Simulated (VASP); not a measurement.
# A VASP study of FeGe2 (PBEsol + U): structure first, properties next, part 9 of 13

Wanted: the relaxed cell of FeGe2 and its properties. The start is a computed cell from the Materials Project.

VASP 6.6.1, plane waves and PAW; the level of theory is named at each step.

Still holding for the runs below: The magnetic order is the lowest of the few collinear ones that converged above; longer or canted patterns were not tried. The cell is doubled for it, so bands and modes from the zone boundary of the chemical cell fold onto Γ and the labels are those of the larger cell. The k-mesh is coarse for a metal. A U on the itinerant d states of such a compound is hard to justify; it moves the bands at the Fermi level and favours large moments.

So far. Step 9 (Second relaxation): It ends with a largest force of 0.003 eV/Å and a pressure of 0.00 GPa. Step 10 (Density, ELF and potential (PBEsol + U)): In this run the pressure is -0.02 GPa, small enough to go on. The relaxed cell has a = 6.058, c = 4.967 Å (conventional setting).

## (11) Band structure (PBEsol + U)

Level of this step: PBEsol, DFT+U (Fe d 5 eV), spin-polarised from an antiferromagnetic start; plane waves and PAW (Fe, Ge_d) (VASP).

The mesh alone shows little of the dispersion and can miss band extrema, so KPOINTS_OPT adds a path through the symmetry points after the self-consistent cycle.

The input, INCAR:

```
SYSTEM = FeGe2
PREC = Accurate
ENCUT = 410
EDIFF = 1E-06
NELM = 100
ISMEAR = 0
SIGMA = 0.05
LREAL = .FALSE.
ALGO = Normal
GGA = PS
NBANDS = 111
ISPIN = 2
MAGMOM = 2.891 -2.891 2.891 -2.891 0 0 0 0 0 0 0 0
LDAU = .TRUE.
LDAUTYPE = 2
LDAUL = 2 -1
LDAUU = 5 0
LDAUJ = 0 0
LDAUPRINT = 1
LASPH = .TRUE.
LMAXMIX = 4
LORBIT = 11
LWAVE = .FALSE.
LCHARG = .FALSE.
KPAR = 8
```

The input, POSCAR:

```
FeGe2
1.0
    0.0000000000      0.0000000000      4.9670137508
    0.0000000000      6.0584585696      0.0000000000
   -6.0584585696      0.0000000000      0.0000000000
Fe Ge
4 8
Direct
    0.7500000000      0.0000000000      0.0000000000
    0.2500000000      0.5000000000      0.5000000000
    0.2500000000      0.0000000000      0.0000000000
    0.7500000000      0.5000000000      0.5000000000
    0.0000000000      0.1537913001      0.3462086999
    0.5000000000      0.6537913001      0.8462086999
    0.0000000000      0.3462086999      0.8462086999
    0.5000000000      0.8462086999      0.3462086999
    0.5000000000      0.1537913001      0.6537913001
    0.0000000000      0.6537913001      0.1537913001
    0.5000000000      0.3462086999      0.1537913001
    0.0000000000      0.8462086999      0.6537913001
```

The input, KPOINTS:

```
Automatic mesh
0
Gamma
5 4 4
0 0 0
```

The input, KPOINTS_OPT:

```
Line mode
12
Line-mode
Reciprocal
  0.00000000   0.00000000   0.00000000 GAMMA
  0.00000000   0.00000000   0.50000000 X

  0.00000000   0.00000000   0.50000000 X
  0.00000000   0.50000000   0.50000000 M

  0.00000000   0.50000000   0.50000000 M
  0.00000000   0.00000000   0.00000000 GAMMA

  0.00000000   0.00000000   0.00000000 GAMMA
  0.50000000   0.00000000   0.00000000 Z

  0.50000000   0.00000000   0.00000000 Z
  0.50000000   0.00000000   0.50000000 R

  0.50000000   0.00000000   0.50000000 R
  0.50000000   0.50000000   0.50000000 A

  0.50000000   0.50000000   0.50000000 A
  0.50000000   0.00000000   0.00000000 Z

  0.00000000   0.00000000   0.50000000 X
  0.50000000   0.00000000   0.50000000 R

  0.00000000   0.50000000   0.50000000 M
  0.50000000   0.50000000   0.50000000 A
```

The projector-augmented-wave data sets are Fe and Ge_d (PBE family, release 64).

Command:

```
$ mpirun -np 8 vasp_std
```

What it wrote:

```text
[... set-up lines as in an earlier step ...]
 entering main loop
       N       E                     dE             d eps       ncg     rms          rms(c)
DAV:   1     0.158345702576E+04    0.15835E+04   -0.43176E+04  9906   0.313E+03
DAV:   2     0.304997789067E+03   -0.12785E+04   -0.11619E+04  7992   0.816E+02
DAV:   3    -0.295116803783E+02   -0.33451E+03   -0.31100E+03  8000   0.219E+02
DAV:   4    -0.629280908900E+02   -0.33416E+02   -0.32321E+02  8922   0.779E+01
DAV:   5    -0.639532997551E+02   -0.10252E+01   -0.10199E+01  8952   0.168E+01    0.274E+01
DAV:   6    -0.714641987689E+02   -0.75109E+01   -0.38859E+01  9320   0.609E+01    0.448E+01
DAV:   7    -0.598363132757E+02    0.11628E+02   -0.20941E+01  9097   0.451E+01    0.872E+00
DAV:   8    -0.603720462355E+02   -0.53573E+00   -0.21496E+00 10200   0.653E+00    0.537E+00
DAV:   9    -0.605192800084E+02   -0.14723E+00   -0.38369E-01 10134   0.452E+00    0.216E+00
DAV:  10    -0.606165995693E+02   -0.97320E-01   -0.14233E-01  9872   0.183E+00    0.120E+00
DAV:  11    -0.606936488268E+02   -0.77049E-01   -0.75455E-02  9867   0.121E+00    0.682E-01
DAV:  12    -0.607329704517E+02   -0.39322E-01   -0.34307E-02  9931   0.586E-01    0.455E-01
DAV:  13    -0.607454259452E+02   -0.12455E-01   -0.16687E-02  9718   0.433E-01    0.281E-01
DAV:  14    -0.607489147309E+02   -0.34888E-02   -0.84859E-03 10353   0.332E-01    0.109E-01
DAV:  15    -0.607492257024E+02   -0.31097E-03   -0.23507E-03  8859   0.177E-01    0.953E-02
DAV:  16    -0.607492571024E+02   -0.31400E-04   -0.87521E-05  9131   0.376E-02    0.489E-02
DAV:  17    -0.607492836307E+02   -0.26528E-04   -0.54651E-05  8491   0.274E-02    0.196E-02
DAV:  18    -0.607492891732E+02   -0.55426E-05   -0.20405E-05  7556   0.167E-02    0.124E-02
DAV:  19    -0.607492909363E+02   -0.17630E-05   -0.13128E-06  6011   0.478E-03    0.470E-03
DAV:  20    -0.607492916399E+02   -0.70359E-06   -0.55353E-07  5211   0.288E-03
   1 F= -.60749292E+02 E0= -.60746526E+02  d E =-.553150E-02  mag=    -0.0000
 Start KPOINTS_OPT (optional k-point list driver)
k-point batch [1-18\108]
       N       E                     dE             ncg
DAV:   1     0.756006483978E+04   -0.15647E+05     9830
DAV:   2    -0.152751878078E+05   -0.22835E+05     7992
DAV:   3    -0.213106713500E+05   -0.60355E+04     7992
DAV:   4    -0.219018866143E+05   -0.59122E+03     9004
DAV:   5    -0.219196521813E+05   -0.17766E+02     9024
DAV:   6    -0.219199982895E+05   -0.34611E+00     9521
DAV:   7    -0.219200086986E+05   -0.10409E-01     8985
DAV:   8    -0.219200093011E+05   -0.60251E-03    10856
DAV:   9    -0.219200093143E+05   -0.13191E-04     7249
DAV:  10    -0.219200093149E+05   -0.66563E-06     5737
[...]
k-point batch [91-108\108]
       N       E                     dE             ncg
DAV:   1     0.746553838877E+04   -0.47638E+05     9805
DAV:   2    -0.152396245482E+05   -0.22705E+05     7992
DAV:   3    -0.212242074529E+05   -0.59846E+04     8008
DAV:   4    -0.218173055222E+05   -0.59310E+03     8977
DAV:   5    -0.218354464738E+05   -0.18141E+02     8800
DAV:   6    -0.218357925414E+05   -0.34607E+00     9288
DAV:   7    -0.218358038491E+05   -0.11308E-01     8866
DAV:   8    -0.218358044962E+05   -0.64709E-03    10792
DAV:   9    -0.218358045099E+05   -0.13688E-04     7196
DAV:  10    -0.218358045106E+05   -0.72124E-06     5584
```

It took 5 min on 8 MPI ranks of Intel Xeon 6975P-C (Granite Rapids), shared host; peak memory 6.5 GiB.

From OUTCAR (step 11):

```text
   k-points           NKPTS =     18   k-points in BZ     NKDIM =     18   number of bands    NBANDS=    111

   NELECT =     144.0000    total number of electrons

atom =   1  type =  1  l = 2

 onsite density matrix

spin component  1

  0.9233 -0.0000  0.0000 -0.0000  0.0000
 -0.0000  0.9327 -0.0000  0.0000  0.0000
  0.0000 -0.0000  0.9266 -0.0000  0.0000
 -0.0000  0.0000 -0.0000  0.9327  0.0000
  0.0000  0.0000  0.0000  0.0000  0.9112

spin component  2

  0.1456  0.0000  0.0000 -0.0000 -0.0000
  0.0000  0.1533  0.0000  0.0000 -0.0000
  0.0000  0.0000  0.5889 -0.0000 -0.0000
 -0.0000  0.0000 -0.0000  0.1533 -0.0000
 -0.0000 -0.0000 -0.0000 -0.0000  0.7126

 occupancies and eigenvectors

  o =  0.1456  v =  0.0000  0.0000  0.0000  0.0000  0.0000  1.0000  0.0000  0.0000  0.0000  0.0000      0.0000  0.0000  0.0000  0.0000  0.0000  0.0000  0.0000  0.0000  0.0000  0.0000
  o =  0.1533  v =  0.0000  0.0000  0.0000  0.0000  0.0000  0.0000 -0.0079 -0.0000 -1.0000 -0.0000      0.0000  0.0000  0.0000  0.0000  0.0000  0.0000  0.0000  0.0000  0.0000  0.0000
  o =  0.1533  v =  0.0000  0.0000  0.0000  0.0000  0.0000  0.0000 -1.0000  0.0000  0.0079 -0.0000      0.0000  0.0000  0.0000  0.0000  0.0000  0.0000  0.0000  0.0000  0.0000  0.0000
  o =  0.5889  v =  0.0000  0.0000  0.0000  0.0000  0.0000  0.0000  0.0000  1.0000 -0.0000  0.0000      0.0000  0.0000  0.0000  0.0000  0.0000  0.0000  0.0000  0.0000  0.0000  0.0000
  o =  0.7126  v =  0.0000  0.0000  0.0000  0.0000  0.0000  0.0000 -0.0000 -0.0000 -0.0000  1.0000      0.0000  0.0000  0.0000  0.0000  0.0000  0.0000  0.0000  0.0000  0.0000  0.0000
  o =  0.9112  v =  0.0000 -0.0000  0.0000  0.0000 -1.0000  0.0000  0.0000  0.0000  0.0000  0.0000      0.0000  0.0000  0.0000  0.0000  0.0000  0.0000  0.0000  0.0000  0.0000  0.0000
  o =  0.9233  v =  1.0000  0.0000  0.0000  0.0000  0.0000  0.0000  0.0000  0.0000  0.0000  0.0000      0.0000  0.0000  0.0000  0.0000  0.0000  0.0000  0.0000  0.0000  0.0000  0.0000
  o =  0.9266  v =  0.0000 -0.0000  1.0000  0.0000  0.0000  0.0000  0.0000  0.0000  0.0000  0.0000      0.0000  0.0000  0.0000  0.0000  0.0000  0.0000  0.0000  0.0000  0.0000  0.0000
  o =  0.9327  v =  0.0000 -0.9971 -0.0000 -0.0757  0.0000  0.0000  0.0000  0.0000  0.0000  0.0000      0.0000  0.0000  0.0000  0.0000  0.0000  0.0000  0.0000  0.0000  0.0000  0.0000
  o =  0.9327  v =  0.0000 -0.0757 -0.0000  0.9971  0.0000  0.0000  0.0000  0.0000  0.0000  0.0000      0.0000  0.0000  0.0000  0.0000  0.0000  0.0000  0.0000  0.0000  0.0000  0.0000

atom =   2  type =  1  l = 2

 onsite density matrix

spin component  1

  0.1456 -0.0000 -0.0000 -0.0000 -0.0000
 -0.0000  0.1533  0.0000 -0.0000 -0.0000
 -0.0000  0.0000  0.5889 -0.0000  0.0000
 -0.0000 -0.0000 -0.0000  0.1533 -0.0000
 -0.0000 -0.0000  0.0000 -0.0000  0.7126

spin component  2

  0.9233  0.0000  0.0000 -0.0000  0.0000
  0.0000  0.9327  0.0000  0.0000  0.0000
  0.0000  0.0000  0.9266  0.0000 -0.0000
 -0.0000  0.0000  0.0000  0.9327  0.0000
  0.0000  0.0000 -0.0000  0.0000  0.9112

 occupancies and eigenvectors

  o =  0.1456  v =  1.0000  0.0000  0.0000  0.0000  0.0000  0.0000  0.0000  0.0000  0.0000  0.0000      0.0000  0.0000  0.0000  0.0000  0.0000  0.0000  0.0000  0.0000  0.0000  0.0000
  o =  0.1533  v =  0.0000  0.0155  0.0000  0.9999  0.0000  0.0000  0.0000  0.0000  0.0000  0.0000      0.0000  0.0000  0.0000  0.0000  0.0000  0.0000  0.0000  0.0000  0.0000  0.0000
  o =  0.1533  v =  0.0000  0.9999 -0.0000 -0.0155 -0.0000  0.0000  0.0000  0.0000  0.0000  0.0000      0.0000  0.0000  0.0000  0.0000  0.0000  0.0000  0.0000  0.0000  0.0000  0.0000
  o =  0.5889  v =  0.0000 -0.0000  1.0000 -0.0000 -0.0000  0.0000  0.0000  0.0000  0.0000  0.0000      0.0000  0.0000  0.0000  0.0000  0.0000  0.0000  0.0000  0.0000  0.0000  0.0000
  o =  0.7126  v =  0.0000 -0.0000 -0.0000  0.0000 -1.0000  0.0000  0.0000  0.0000  0.0000  0.0000      0.0000  0.0000  0.0000  0.0000  0.0000  0.0000  0.0000  0.0000  0.0000  0.0000
[...]
o =  0.5889  v =  0.0000 -0.0000 -1.0000  0.0000 -0.0000  0.0000  0.0000  0.0000  0.0000  0.0000      0.0000  0.0000  0.0000  0.0000  0.0000  0.0000  0.0000  0.0000  0.0000  0.0000
  o =  0.7126  v =  0.0000 -0.0000 -0.0000  0.0000  1.0000  0.0000  0.0000  0.0000  0.0000  0.0000      0.0000  0.0000  0.0000  0.0000  0.0000  0.0000  0.0000  0.0000  0.0000  0.0000
  o =  0.9112  v =  0.0000  0.0000  0.0000  0.0000  0.0000  0.0000 -0.0000 -0.0000  0.0000  1.0000      0.0000  0.0000  0.0000  0.0000  0.0000  0.0000  0.0000  0.0000  0.0000  0.0000
  o =  0.9233  v =  0.0000  0.0000  0.0000  0.0000  0.0000  1.0000  0.0000  0.0000  0.0000  0.0000      0.0000  0.0000  0.0000  0.0000  0.0000  0.0000  0.0000  0.0000  0.0000  0.0000
  o =  0.9266  v =  0.0000  0.0000  0.0000  0.0000  0.0000  0.0000 -0.0000 -1.0000  0.0000 -0.0000      0.0000  0.0000  0.0000  0.0000  0.0000  0.0000  0.0000  0.0000  0.0000  0.0000
  o =  0.9327  v =  0.0000  0.0000  0.0000  0.0000  0.0000  0.0000 -0.3550 -0.0000 -0.9349  0.0000      0.0000  0.0000  0.0000  0.0000  0.0000  0.0000  0.0000  0.0000  0.0000  0.0000
  o =  0.9327  v =  0.0000  0.0000  0.0000  0.0000  0.0000  0.0000 -0.9349  0.0000  0.3550 -0.0000      0.0000  0.0000  0.0000  0.0000  0.0000  0.0000  0.0000  0.0000  0.0000  0.0000

 E-fermi :   7.3659

 spin component 1
 k-point     1 :       0.0000    0.0000    0.0000
  band No.  band energies     occupation
    ...
     67       5.0254      1.00000
     68       5.4160      1.00000
     69       5.4717      1.00000
     70       5.6024      1.00000
     71       7.1667      1.00000
     72       7.3895      0.25169
     73       7.5361      0.00000
     74       7.6842      0.00000
     75       7.6843      0.00000
     76       7.7864      0.00000
    ...

 k-point     2 :       0.2000    0.0000    0.0000
  band No.  band energies     occupation
    ...
     67       5.6362      1.00000
     68       5.7498      1.00000
     69       5.8075      1.00000
     70       5.8075      1.00000
     71       5.8332      1.00000
     72       7.5183      0.00001
     73       7.5692      0.00000
     74       7.5692      0.00000
     75       7.8604      0.00000
     76       8.0407      0.00000
    ...

  Total       -0.0363098     -0.0363098     -0.0026036      0.0000000     -0.0000000      0.0000000
  in kB       -0.3190908     -0.3190908     -0.0228807      0.0000000     -0.0000000      0.0000000
  external PRESSURE =      -0.2203541 kB  Pullay stress =       0.0000000 kB

 POSITION                                       TOTAL-FORCE (eV/Angst)
 -----------------------------------------------------------------------------------
      0.00000      0.00000      3.72526        -0.000000      0.000000     -0.000000
     -3.02923      3.02923      1.24175        -0.000000      0.000000     -0.000000
      0.00000      0.00000      1.24175        -0.000000      0.000000     -0.000000
     -3.02923      3.02923      3.72526         0.000000      0.000000     -0.000000
     -2.09749      0.93174      0.00000        -0.002459     -0.002459      0.000000
     -5.12672      3.96097      2.48351        -0.002459     -0.002459     -0.000000
     -5.12672      2.09749      0.00000        -0.002459      0.002459      0.000000
     -2.09749      5.12672      2.48351        -0.002459      0.002459      0.000000
     -3.96097      0.93174      2.48351         0.002459     -0.002459     -0.000000
     -0.93174      3.96097      0.00000         0.002459     -0.002459      0.000000
     -0.93174      2.09749      2.48351         0.002459      0.002459     -0.000000
     -3.96097      5.12672      0.00000         0.002459      0.002459      0.000000
 -----------------------------------------------------------------------------------
    total drift:                                0.000000     -0.000000      0.000000

  FREE ENERGIE OF THE ION-ELECTRON SYSTEM (eV)
  ---------------------------------------------------
  free  energy   TOTEN  =       -60.7492916399 eV

  energy  without entropy=      -60.7437601373  energy(sigma->0) =      -60.74652589

 magnetization (x)
# of ion       s       p       d       tot
------------------------------------------
    1        0.012   0.008   2.870   2.891
    2       -0.012  -0.008  -2.870  -2.891
    3        0.012   0.008   2.870   2.891
    4       -0.012  -0.008  -2.870  -2.891
    5        0.000   0.000   0.000   0.000
    6        0.000   0.000   0.000   0.000
    7        0.000   0.000   0.000   0.000
    8        0.000   0.000   0.000   0.000
    9        0.000   0.000   0.000   0.000
   10        0.000   0.000   0.000   0.000
   11        0.000   0.000   0.000   0.000
   12        0.000   0.000   0.000   0.000
--------------------------------------------------
tot         -0.000  -0.000   0.000  -0.000

[... 10 parts as in an earlier step ...]

[... 6 further parts left out ...]
```

Spin-orbit coupling is off here; it would split degenerate levels. The cell is typed on its shortest vectors, so the axes of tensors and the coordinates of k-points follow the printed cell and not the standard setting.

This step gave:

```
bands    : 111
pressure : -0.02204 GPa
```

Both spin channels agree. The electronic bands at the labelled points (eV, zero at the Fermi level; # counts the bands kept):

| point | #27 | #28 | #29 | #30 | #31 | #32 | #33 | #34 |
| --- | --- | --- | --- | --- | --- | --- | --- | --- |
| Γ | -1.89 | -1.76 | -0.20 | 0.02 | 0.17 | 0.32 | 0.32 | 0.42 |
| 0.45 of the way | -1.84 | -1.66 | -0.83 | -0.27 | -0.24 | 0.23 | 0.69 | 1.01 |
| X | -1.35 | -1.21 | -0.90 | -0.90 | -0.82 | 0.21 | 1.02 | 1.16 |
| 0.45 of the way | -1.58 | -1.55 | -0.87 | -0.75 | -0.17 | 0.65 | 1.24 | 1.28 |
| M | -1.65 | -1.48 | -0.87 | -0.63 | -0.63 | 0.42 | 0.69 | 1.79 |
| 0.55 of the way | -1.70 | -1.02 | -0.84 | -0.66 | 0.43 | 0.68 | 1.03 | 1.04 |
| Γ | -1.89 | -1.76 | -0.20 | 0.02 | 0.17 | 0.32 | 0.32 | 0.42 |
| 0.55 of the way | -1.61 | -1.60 | -1.45 | -0.34 | 0.43 | 0.43 | 0.46 | 1.33 |
| Z | -1.45 | -1.45 | -1.24 | -1.24 | 1.40 | 1.40 | 1.40 | 1.40 |
| 0.55 of the way | -1.10 | -1.10 | -0.37 | -0.37 | 1.06 | 1.06 | 1.35 | 1.35 |
| R | -0.30 | -0.30 | 0.15 | 0.15 | 0.71 | 0.71 | 1.25 | 1.25 |
| 0.55 of the way | -0.71 | -0.71 | -0.29 | -0.29 | 0.82 | 0.82 | 1.13 | 1.13 |
| A | -0.83 | -0.83 | -0.65 | -0.65 | -0.49 | -0.49 | 1.03 | 1.03 |
| 0.45 of the way | -1.31 | -1.31 | 0.50 | 0.50 | 0.87 | 0.87 | 1.08 | 1.08 |
| Z | -1.45 | -1.45 | -1.24 | -1.24 | 1.40 | 1.40 | 1.40 | 1.40 |
| jump to X | -1.35 | -1.21 | -0.90 | -0.90 | -0.82 | 0.21 | 1.02 | 1.16 |
| 0.55 of the way | -1.07 | -1.01 | -0.63 | 0.22 | 0.48 | 1.03 | 1.11 | 1.24 |
| R | -0.30 | -0.30 | 0.15 | 0.15 | 0.71 | 0.71 | 1.25 | 1.25 |
| jump to M | -1.65 | -1.48 | -0.87 | -0.63 | -0.63 | 0.42 | 0.69 | 1.79 |
| 0.45 of the way | -1.32 | -0.87 | -0.87 | -0.79 | -0.41 | 0.16 | 0.52 | 1.16 |
| A | -0.83 | -0.83 | -0.65 | -0.65 | -0.49 | -0.49 | 1.03 | 1.03 |

Of the projections kept (Fe, Ge), the largest for each band there; the rest of the weight can lie on other orbitals:

| point | #27 | #28 | #29 | #30 | #31 | #32 | #33 | #34 |
| --- | --- | --- | --- | --- | --- | --- | --- | --- |
| Γ | Fe 0.83 | Fe 0.88 | Ge 0.95 | Fe 0.76 | Fe 0.63 | Fe 0.53 | Fe 0.53 | Fe 0.92 |
| X | Fe 0.70 | Ge 0.61 | Ge 0.69 | Ge 0.55 | Fe 0.54 | Fe 0.84 | Ge 0.74 | Ge 0.60 |
| M | Fe 0.93 | Fe 0.74 | Fe 0.53 | Fe 0.60 | Fe 0.60 | Ge 0.54 | Fe 0.76 | Fe 0.89 |
| Γ | Fe 0.83 | Fe 0.88 | Ge 0.95 | Fe 0.76 | Fe 0.63 | Fe 0.53 | Fe 0.53 | Fe 0.92 |
| Z | Fe 0.91 | Fe 0.91 | Fe 0.71 | Fe 0.71 | Fe 0.77 | Fe 0.77 | Fe 0.77 | Fe 0.77 |
| R | Fe 0.57 | Fe 0.57 | Fe 0.58 | Fe 0.58 | Ge 0.59 | Ge 0.59 | Fe 0.73 | Fe 0.73 |

There is no gap at this level.

(Continued in part 10 of 13.)

[Lines on the potential files, build, host, timing and source positions are cut from VASP's logs without a mark.]

[Logs are printed without paths, hosts, clocks, repeated set-up lines and the standing remarks that a program may print on its own settings, such as how far it seeks lower states.]

[Hosts, paths, dates, database ids (printed as entryN), source tags and the programs' standing remarks are cut or masked in the printed files.]

[A measured line is paired with the nearest computed mode of its activity, which favours agreement.]

[In band tables of VASP the shares of atoms and orbitals are scaled to a sum of 1 inside the atoms' spheres.]
